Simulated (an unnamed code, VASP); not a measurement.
# H2Pt8C: VASP beside the unnamed code, part 2 of 2

One calculation is typed for both programs; each brings its own data sets. How far apart do they land? The cell is taken from a series of runs on this material, whose earlier steps may have relaxed, scaled, displaced or heated it; both programs get it as it stands.

VASP 6.6.1 and the unnamed code.

So far: Starting point; the unnamed code: single point, PBE.

## (3) VASP: single point, PBE

Level of this step: PBE; plane waves and PAW (H, C, Pt) (VASP).

The same cell, functional, mesh and smearing now go to VASP, with its own data sets.

Lines of VASP's logs that name or quote its potential files are left out.

INCAR reads:

```
SYSTEM = H2Pt8C
PREC = Accurate
ENCUT = 520
EDIFF = 1E-06
NELM = 120
ISMEAR = -1
SIGMA = 0.05
LREAL = .FALSE.
ALGO = Normal
GGA = PE
NBANDS = 108
LASPH = .TRUE.
LORBIT = 11
LWAVE = .FALSE.
LCHARG = .FALSE.
ISIF = 2
LDIPOL = .TRUE.
IDIPOL = 3
DIPOL = 0.5 0.5 0.517
LVHAR = .TRUE.
GGA_COMPAT = .FALSE.
NELMDL = -8
KPAR = 4
```

POSCAR reads:

```
H2Pt8C
1.0
    5.6144278426      0.0000000000      0.0000000000
    2.8072139213      4.8622371394      0.0000000000
    0.0000000000      0.0000000000     24.3762417060
H C Pt
4 2 16
Direct
    0.6852683693      0.1838430887      0.6941847040
    0.8745662718      0.8048498495      0.6947907804
    0.1311899534      0.1839752870      0.6941766863
    0.3211388830      0.8049882604      0.6947374406
    0.8772683720      0.9939426963      0.6860723826
    0.1292171102      0.9940213913      0.6860547975
    0.0055457584      0.9889628700      0.6020160296
    0.5038564590      0.9923748159      0.5860637445
    0.0029621805      0.4919285024      0.5866943032
    0.5051540068      0.4919350249      0.5867005433
    0.8363961117      0.3272529536      0.4950768356
    0.3344416669      0.3311565307      0.4935618184
    0.8379007612      0.8345345493      0.4956526665
    0.3276288271      0.8345255955      0.4956531604
    0.1666666670      0.1666666670      0.4017059190
    0.6666666670      0.1666666670      0.4017059190
    0.1666666670      0.6666666670      0.4017059190
    0.6666666670      0.6666666670      0.4017059190
    0.0000000000      0.0000000000      0.3076766340
    0.5000000000      0.0000000000      0.3076766340
    0.0000000000      0.5000000000      0.3076766340
    0.5000000000      0.5000000000      0.3076766340
```

KPOINTS reads:

```
Automatic mesh
0
Gamma
12 12 1
0 0 0
```

The projector-augmented-wave data sets are H, C and Pt (PBE family, release 64).

Run with:

```console
$ mpirun -np 4 vasp_std
```

Numbers of over 12 decimals in the logs are rounded to 6 here.

Output:

```text
[banner, memory and clock lines left out]
running    4 mpi-ranks, on    1 nodes
 distrk:  each k-point on    1 cores,    4 groups
 distr:  one band on    1 cores,    1 groups

 POSCAR found type information on POSCAR H C Pt
 POSCAR found :  3 types and      22 ions
|                                                                             |
|               ----> ADVICE to this user running VASP <----                  |
|                                                                             |
|     You have a (more or less) 'large supercell' and for larger cells it     |
|     might be more efficient to use real-space projection operators.         |
|     Therefore, try LREAL= Auto in the INCAR file.                           |
|     Mind: For very accurate calculation, you might also keep the            |
|     reciprocal projection scheme (i.e. LREAL=.FALSE.).                      |
|                                                                             |

 LDA part: xc-table for (Slater+PW92), standard interpolation
 POSCAR, INCAR and KPOINTS ok, starting setup
 FFT: planning ... GRIDC
 FFT: planning ... GRID_SOFT
 FFT: planning ... GRID
 WAVECAR not read
 entering main loop
       N       E                     dE             d eps       ncg     rms          rms(c)
DAV:   1     0.113471474215E+04    0.11347E+04   -0.77220E+04 15984   0.138E+03
DAV:   2    -0.510283498720E+02   -0.11857E+04   -0.10928E+04 18600   0.285E+02
DAV:   3    -0.133021130741E+03   -0.81993E+02   -0.75549E+02 18992   0.688E+01
DAV:   4    -0.136152063018E+03   -0.31309E+01   -0.30689E+01 19672   0.135E+01
DAV:   5    -0.136254656695E+03   -0.10259E+00   -0.10241E+00 20776   0.247E+00
DAV:   6    -0.136258811105E+03   -0.41544E-02   -0.41533E-02 21536   0.445E-01
DAV:   7    -0.136258941333E+03   -0.13023E-03   -0.13021E-03 22064   0.735E-02
DAV:   8    -0.136258945597E+03   -0.42639E-05   -0.42639E-05 20376   0.112E-02    0.429E+01
DAV:   9    -0.129164851225E+03    0.70941E+01   -0.31825E+01 18200   0.240E+01    0.325E+01
DAV:  10    -0.163628396985E+03   -0.34464E+02   -0.90011E+01 21364   0.630E+01    0.518E+01
DAV:  11    -0.156497065462E+03    0.71313E+01   -0.11919E+02 22276   0.590E+01    0.422E+01
DAV:  12    -0.130092722901E+03    0.26404E+02   -0.56682E+01 21144   0.411E+01    0.193E+01
DAV:  13    -0.125819099078E+03    0.42736E+01   -0.18129E+01 17844   0.219E+01    0.865E+00
DAV:  14    -0.128068039439E+03   -0.22489E+01   -0.13478E+01 17648   0.149E+01    0.175E+01
[...]
DAV:  39    -0.125321014713E+03   -0.10763E-04   -0.99386E-07 11124   0.381E-03    0.576E-03
DAV:  40    -0.125321024594E+03   -0.98810E-05   -0.53166E-07 10828   0.261E-03    0.431E-03
DAV:  41    -0.125321033449E+03   -0.88545E-05   -0.33097E-07 10804   0.157E-03    0.508E-03
DAV:  42    -0.125321037486E+03   -0.40376E-05   -0.19868E-07 10784   0.149E-03    0.387E-03
DAV:  43    -0.125321040819E+03   -0.33328E-05   -0.19953E-07 10704   0.129E-03    0.236E-03
DAV:  44    -0.125321043750E+03   -0.29307E-05   -0.16848E-07 10652   0.107E-03    0.112E-03
DAV:  45    -0.125321044946E+03   -0.11958E-05   -0.72798E-08 10716   0.631E-04    0.577E-04
DAV:  46    -0.125321045590E+03   -0.64424E-06   -0.34070E-08 10208   0.400E-04
   1 F= -.12532105E+03 E0= -.12519293E+03  d E =-.256225E+00
```

Parts of OUTCAR (step 3):

```text
ion  position               nearest neighbor table
   1  0.685  0.184  0.694-   5 1.09
   2  0.875  0.805  0.695-   5 1.09
   3  0.131  0.184  0.694-   6 1.09
   4  0.321  0.805  0.695-   6 1.09
   5  0.877  0.994  0.686-   1 1.09   2 1.09   6 1.41   7 2.17
   6  0.129  0.994  0.686-   3 1.09   4 1.09   5 1.41   7 2.17
   7  0.006  0.989  0.602-   5 2.17   6 2.17  10 2.82   9 2.82   8 2.83   8 2.83   9 2.84  10 2.84
                            13 3.03  14 3.03  11 3.08
   8  0.504  0.992  0.586-  13 2.74  14 2.74  12 2.79   9 2.81  10 2.81  10 2.81   9 2.81   7 2.83
                             7 2.83
   9  0.003  0.492  0.587-  11 2.75  13 2.78  12 2.78  10 2.79   8 2.81   8 2.81  10 2.82   7 2.82
                             7 2.84
  10  0.505  0.492  0.587-  11 2.75  14 2.78  12 2.78   9 2.79   8 2.81   8 2.81   9 2.82   7 2.82
                             7 2.84
  11  0.836  0.327  0.495-   9 2.75  10 2.75  13 2.76  14 2.76  15 2.79  16 2.79  12 2.81  12 2.81
                            18 2.81  14 2.85  13 2.85   7 3.08
  12  0.334  0.331  0.494-  16 2.76  15 2.76  17 2.77   9 2.78  10 2.78   8 2.79  11 2.81  11 2.81
                            13 2.81  14 2.81  14 2.81  13 2.81
  13  0.838  0.835  0.496-   8 2.74  14 2.75  11 2.76   9 2.78  17 2.79  16 2.80  12 2.81  12 2.81
                            18 2.82  11 2.85  14 2.86   7 3.03
  14  0.328  0.835  0.496-   8 2.74  13 2.75  11 2.76  10 2.78  17 2.79  15 2.80  12 2.81  12 2.81
                            18 2.82  11 2.85  13 2.86   7 3.03
  15  0.167  0.167  0.402-  12 2.76  11 2.79  14 2.80  17 2.81  17 2.81  18 2.81  18 2.81  16 2.81
                            16 2.81  21 2.81  20 2.81  19 2.81
  16  0.667  0.167  0.402-  12 2.76  11 2.79  13 2.80  18 2.81  17 2.81  18 2.81  17 2.81  15 2.81
                            15 2.81  22 2.81  19 2.81  20 2.81
  17  0.167  0.667  0.402-  12 2.77  13 2.79  14 2.79  15 2.81  15 2.81  16 2.81  16 2.81  18 2.81
                            18 2.81  19 2.81  22 2.81  21 2.81
  18  0.667  0.667  0.402-  16 2.81  15 2.81  16 2.81  15 2.81  17 2.81  17 2.81  20 2.81  21 2.81
                            22 2.81  11 2.81  14 2.82  13 2.82
  19  0.000  0.000  0.308-  21 2.81  21 2.81  22 2.81  22 2.81  20 2.81  20 2.81  17 2.81  16 2.81
                            15 2.81
  20  0.500  0.000  0.308-  22 2.81  21 2.81  22 2.81  21 2.81  19 2.81  19 2.81  18 2.81  15 2.81
                            16 2.81
  21  0.000  0.500  0.308-  19 2.81  19 2.81  20 2.81  20 2.81  22 2.81  22 2.81  15 2.81  18 2.81
                            17 2.81
  22  0.500  0.500  0.308-  20 2.81  19 2.81  20 2.81  19 2.81  21 2.81  21 2.81  16 2.81  17 2.81
                            18 2.81

  LATTYP: Found a hexagonal cell.
 ALAT       =     5.6144278426
 C/A-ratio  =     4.3417143099

 Subroutine GETGRP returns: Found  1 space group operations
 (whereof  1 operations were pure point group operations)

The static configuration has the point symmetry C_1 .

 Found     74 irreducible k-points:

   k-points           NKPTS =     74   k-points in BZ     NKDIM =     74   number of bands    NBANDS=    108

   dimension x,y,z NGX =    42 NGY =   42 NGZ =  192
   dimension x,y,z NGXF=    84 NGYF=   84 NGZF=  384

   ENCUT  =  520.0 eV  38.22 Ry    6.18 a.u.  10.44 10.44 45.32*2*pi/ulx,y,z

   NELECT =     172.0000    total number of electrons

 k-points in reciprocal lattice and weights: Automatic mesh
   0.00000000  0.00000000  0.00000000       0.007
   0.08333333  0.00000000  0.00000000       0.014
   0.08333333  0.08333333  0.00000000       0.014
   0.00000000  0.08333333  0.00000000       0.014
   0.16666667  0.00000000  0.00000000       0.014
   0.16666667  0.16666667  0.00000000       0.014
   0.00000000  0.16666667  0.00000000       0.014
   0.25000000 -0.00000000  0.00000000       0.014
   0.25000000  0.25000000  0.00000000       0.014
[...]
0.41666667 -0.33333333  0.00000000       0.014
  -0.33333333  0.33333333  0.00000000       0.014

 dipolmoment           0.000000      0.000000     -0.277872 electrons x Angstroem

 average (electrostatic) potential at core
       1 -36.7658       2 -36.7671       3 -36.7661       4 -36.7672       5 -53.8375
       6 -53.8380       7 -72.8688       8 -72.2192       9 -72.1895      10 -72.1893
      11 -72.6397      12 -72.6613      13 -72.6523      14 -72.6521      15 -72.6805
      16 -72.6806      17 -72.6834      18 -72.4920      19 -72.1961      20 -72.1673
      21 -72.1613      22 -72.1612

 E-fermi :   1.3969

 k-point     1 :       0.0000    0.0000    0.0000
  band No.  band energies     occupation
    ...
     73       1.2018      1.96040
     74       1.2158      1.94793
     75       1.2950      1.76935
     76       1.3374      1.53370
     77       1.3583      1.36796
     78       1.4632      0.41973
     79       1.4653      0.40560
     80       1.4743      0.35076
     81       1.5625      0.07030
     82       1.5900      0.04117
    ...

 k-point     2 :       0.0833    0.0000    0.0000
  band No.  band energies     occupation
    ...
     76       1.2285      1.93334
     77       1.2790      1.82697
     78       1.3000      1.74804
     79       1.3522      1.41903
     80       1.3965      1.00377
     81       1.5040      0.21002
     82       1.5347      0.11956
     83       1.5783      0.05176
     84       1.5877      0.04303
     85       1.6503      0.01250
    ...

 k-point     3 :       0.0833    0.0833    0.0000
  band No.  band energies     occupation
    ...
     76       1.2285      1.93335
     77       1.2790      1.82711
     78       1.3000      1.74809
     79       1.3523      1.41828
     80       1.3966      1.00303
     81       1.5040      0.20999
     82       1.5347      0.11944
     83       1.5783      0.05177
     84       1.5877      0.04304
     85       1.6504      0.01250
    ...

  Total      -14.0177907    -13.9336738      0.0418220      0.0020167     -0.0223491     -0.0053223
  in kB      -33.7506207    -33.5480926      0.1006947      0.0048555     -0.0538098     -0.0128146
  external PRESSURE =     -22.3993395 kB  Pullay stress =       0.0000000 kB

  energy-cutoff  :      520.00
  volume of cell :      665.44
      direct lattice vectors                 reciprocal lattice vectors
     5.614427843  0.000000000  0.000000000     0.178112539 -0.102833323  0.000000000
     2.807213921  4.862237139  0.000000000     0.000000000  0.205666645  0.000000000
     0.000000000  0.000000000 24.376241706     0.000000000  0.000000000  0.041023551

 POSITION                                       TOTAL-FORCE (eV/Angst)
 -----------------------------------------------------------------------------------
      4.36348      0.89389     16.92161        -0.009425      0.012051      0.003374
      7.16957      3.91337     16.93639        -0.011479     -0.013856      0.000227
      1.25301      0.89453     16.92142         0.010457      0.012700      0.001318
      4.06279      3.91404     16.93509         0.009721     -0.013226      0.001304
      7.71557      4.83279     16.72387        -0.051265      0.000957     -0.004629
      3.51591      4.83317     16.72344         0.050451      0.002392     -0.004795
      2.80737      4.80857     14.67489         0.000984     -0.009758     -0.027939
      5.61467      4.82516     14.28603         0.000019     -0.008745     -0.038006
      1.39758      2.39187     14.30140        -0.007694      0.007987     -0.035691
      4.21712      2.39190     14.30155         0.007967      0.007251     -0.036710
      5.61455      1.59118     12.06811        -0.000227      0.010556      0.015666
      2.80733      1.61016     12.03118         0.000167      0.006047      0.029090
      7.04705      4.05770     12.08215        -0.006849     -0.001459      0.018888
      4.18214      4.05766     12.08216         0.006457     -0.001362      0.018564
      1.40361      0.81037      9.79208        -0.026044     -0.033207      0.091324
      4.21082      0.81037      9.79208         0.026479     -0.033122      0.091351
      2.80721      3.24149      9.79208         0.000258      0.027299      0.135932
      5.61443      3.24149      9.79208         0.000220      0.009668      0.083018
      0.00000      0.00000      7.50000        -0.000042      0.005691     -0.027184
      2.80721      0.00000      7.50000        -0.000041      0.045110     -0.086607
      1.40361      2.43112      7.50000         0.052427     -0.016490     -0.114213
      4.21082      2.43112      7.50000        -0.052542     -0.016485     -0.114281
 -----------------------------------------------------------------------------------
    total drift:                               -0.000012      0.000089     -0.000089

  FREE ENERGIE OF THE ION-ELECTRON SYSTEM (eV)
  ---------------------------------------------------
  free  energy   TOTEN  =      -125.3210455899 eV

  energy  without entropy=     -125.0648204950  energy(sigma->0) =     -125.19293304

 vacuum level on the upper side and lower side of the slab         5.238         7.080

 total charge
# of ion       s       p       d       tot
------------------------------------------
    1        0.641   0.048   0.000   0.689
    2        0.641   0.048   0.000   0.689
    3        0.641   0.048   0.000   0.689
    4        0.641   0.048   0.000   0.689
    5        0.854   1.717   0.000   2.572
    6        0.854   1.717   0.000   2.571
    7        0.619   0.576   7.997   9.193
    8        0.623   0.458   8.036   9.116
    9        0.625   0.451   8.032   9.108
   10        0.625   0.451   8.032   9.108
   11        0.617   0.559   8.016   9.192
   12        0.622   0.578   8.024   9.224
   13        0.617   0.559   8.013   9.190
   14        0.617   0.559   8.013   9.190
   15        0.616   0.568   8.011   9.195
   16        0.616   0.568   8.011   9.195
   17        0.616   0.567   8.010   9.193
   18        0.604   0.548   8.039   9.191
   19        0.623   0.437   7.996   9.056
   20        0.621   0.436   8.000   9.057
   21        0.621   0.435   8.001   9.057
   22        0.621   0.435   8.001   9.057
--------------------------------------------------
tot         14.176  11.811 128.233 154.220

[... 3 further parts left out ...]
```

## (4) Side by side

Known differences besides the potentials themselves: the data sets hold 300 valence electrons in the unnamed code (on its PAW soft_1 files) and 172 in VASP; the cutoff is 420 eV in the unnamed code and 520 eV in VASP. Total energies have different zeros and are not compared.

The two programs side by side:

| quantity | unnamed code | VASP | difference |
| --- | --- | --- | --- |
| work function, lower of the two faces (eV) | 3.84 | 3.84 | 0.00 |
| work function, higher of the two faces (eV) | 5.68 | 5.68 | 0.00 |

Forces on 10 of the 22 atoms, those with the largest forces and the largest differences (eV/Å; atoms numbered as in POSCAR):

| atom | unnamed code x, y, z | VASP x, y, z |
| --- | --- | --- |
| C5 | -0.012, 0.001, -0.012 | -0.051, 0.001, -0.005 |
| C6 | 0.011, 0.002, -0.012 | 0.050, 0.002, -0.005 |
| Pt7 | 0.001, -0.008, 0.012 | 0.001, -0.010, -0.028 |
| Pt15 | -0.026, -0.033, 0.092 | -0.026, -0.033, 0.091 |
| Pt16 | 0.027, -0.033, 0.092 | 0.026, -0.033, 0.091 |
| Pt17 | 0.000, 0.028, 0.137 | 0.000, 0.027, 0.136 |
| Pt18 | 0.000, 0.010, 0.089 | 0.000, 0.010, 0.083 |
| Pt20 | 0.000, 0.045, -0.106 | 0.000, 0.045, -0.087 |
| Pt21 | 0.052, -0.016, -0.134 | 0.052, -0.016, -0.114 |
| Pt22 | -0.052, -0.016, -0.134 | -0.053, -0.016, -0.114 |

The forces differ by 11 meV/Å r.m.s., which is 28.5 % of the r.m.s. force of 0.039 eV/Å (both taken over all components). Where the cell holds vacuum, a pressure given here is an average over it and none of the material.

## (5) Results

- r.m.s. force difference (single point, PBE): 11 meV/Å

What this shows: The r.m.s. force difference is 11 meV/Å (single point, PBE), within the 12 meV/Å picked in this series as the mark of a large difference. The data sets hold unlike numbers of valence electrons (300 in the unnamed code and 172 in VASP), so part of the differences may come from the potentials. Such differences can come from data sets, numerical settings and the points named under the comparisons, not from the functional's error against experiment.

[Lines on the potential files, build, host, timing and source positions are cut from VASP's logs without a mark.]

[Logs are printed without paths, hosts, clocks, repeated set-up lines and the standing remarks that a program may print on its own settings, such as how far it seeks lower states.]

[Hosts, paths, dates, database ids (printed as entryN), source tags and the programs' standing remarks are cut or masked in the printed files.]

[VASP runs that did not converge can be left out without a line of their own.]
